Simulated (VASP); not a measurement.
**YSb in VASP 6.6.1, single-point calculation**

INCAR

```
EDIFF = 1E-7
ISPIN = 2
NELM = 58
ISMEAR = -1
GGA = PE
LREAL = .TRUE.
LWAVE = .FALSE.
SIGMA = 0.02
LCHARG = .FALSE.
IBRION = -1
MAGMOM = 1 1
NSW = 0
NBANDS = 15
LASPH = .TRUE.
ENCUT = 520
PREC = Accurate
ISIF = 2
```

KPOINTS

```
KPOINTS created by Atomic Simulation Environment
0
Gamma
6 6 6
0 0 0
```

POSCAR

```
Y  Sb
 1.0000000000000000
     0.0929493591750000    3.4682596703750002    3.4682596703743300
     3.4682596703750002    0.0929493591750000    3.4682596703743300
     3.5612090295000001    3.5612090295000001   -0.0000000000513399
 Y   Sb
   1   1
Cartesian
  0.0000000000002964  0.0000000000002964  0.0411266550773751
  1.7806045147622043  1.7806045147622043  1.6930031800969549
```

The recommended PBE PAW datasets give the neutral cell 16 valence electrons.

Command

```
mpirun -np 1 vasp_std
```

Q: How does this run end, and what does it give?

A: It converged. Results: pressure 0.0 GPa; largest force 0.09 eV/Å; magnetic moment of the cell 0.00 μB.

OSZICAR

```
N       E                     dE             d eps       ncg     rms          rms(c)
DAV:   1     0.542541967342E+02    0.54254E+02   -0.68475E+03  2760   0.913E+02
DAV:   2    -0.881145442155E+01   -0.63066E+02   -0.58543E+02  3631   0.183E+02
DAV:   3    -0.125035654712E+02   -0.36921E+01   -0.36436E+01  4398   0.336E+01
DAV:   4    -0.126303520311E+02   -0.12679E+00   -0.12668E+00  3616   0.626E+00
DAV:   5    -0.126330101367E+02   -0.26581E-02   -0.26579E-02  4239   0.830E-01    0.221E+01
DAV:   6    -0.118606233999E+02    0.77239E+00   -0.16260E+00  3299   0.621E+00    0.164E+01
DAV:   7    -0.117879318108E+02    0.72692E-01   -0.92129E-01  3695   0.473E+00    0.672E+00
DAV:   8    -0.118240132961E+02   -0.36081E-01   -0.22570E-01  3292   0.266E+00    0.291E+00
DAV:   9    -0.118230072828E+02    0.10060E-02   -0.26662E-02  3572   0.102E+00    0.757E-01
DAV:  10    -0.118251423645E+02   -0.21351E-02   -0.43482E-03  3250   0.413E-01    0.191E-01
DAV:  11    -0.118252065057E+02   -0.64141E-04   -0.85084E-04  3726   0.193E-01    0.102E-01
DAV:  12    -0.118253120663E+02   -0.10556E-03   -0.15650E-04  3174   0.907E-02    0.326E-02
DAV:  13    -0.118253366122E+02   -0.24546E-04   -0.47393E-05  4266   0.375E-02    0.179E-02
DAV:  14    -0.118253486336E+02   -0.12021E-04   -0.90797E-06  3390   0.182E-02    0.114E-02
DAV:  15    -0.118253524551E+02   -0.38215E-05   -0.73383E-06  3446   0.149E-02    0.413E-03
DAV:  16    -0.118253527096E+02   -0.25449E-06   -0.36985E-07  3656   0.454E-03    0.242E-03
DAV:  17    -0.118253528898E+02   -0.18026E-06   -0.71270E-08  3239   0.161E-03    0.136E-03
DAV:  18    -0.118253529374E+02   -0.47595E-07   -0.50949E-08  3090   0.142E-03
   1 F= -.11825353E+02 E0= -.11825353E+02  d E =-.201258E-12  mag=     0.0000
```

Standard output (part)

```
POSCAR found type information on POSCAR Y Sb
 POSCAR found :  2 types and       2 ions
|     You have a (more or less) 'small supercell' and for smaller cells       |
|     it is recommended to use the reciprocal-space projection scheme!        |
|     The real-space optimization is not efficient for small cells and it     |
|     is also less accurate ...                                               |
|     Therefore, set LREAL=.FALSE. in the INCAR file.                         |
|     The real-space projection scheme for the treatment of the non-local     |
|     real-space optimization of all non-local projectors! BE WARNED that     |
|     a calculation using the real-space projection scheme together with      |
|     non-local projectors which were not real-space optimized (according     |
|     to the plane-wave cutoff used in this calculation) might give more      |
|     or less inaccurate results. I hope you know what you are doing.         |
 LDA part: xc-table for (Slater+PW92), standard interpolation
 POSCAR, INCAR and KPOINTS ok, starting setup
 WAVECAR not read
 entering main loop
```

On sound settings PBE gives a gap of 1.28 eV on its mesh and a pressure of 0.2 GPa for the intended cell.

The VASP run behind this (2 atoms in its input) took 85 s of wall time on one MPI rank of Intel Xeon 6975P-C. The host was shared, so the time is rough.
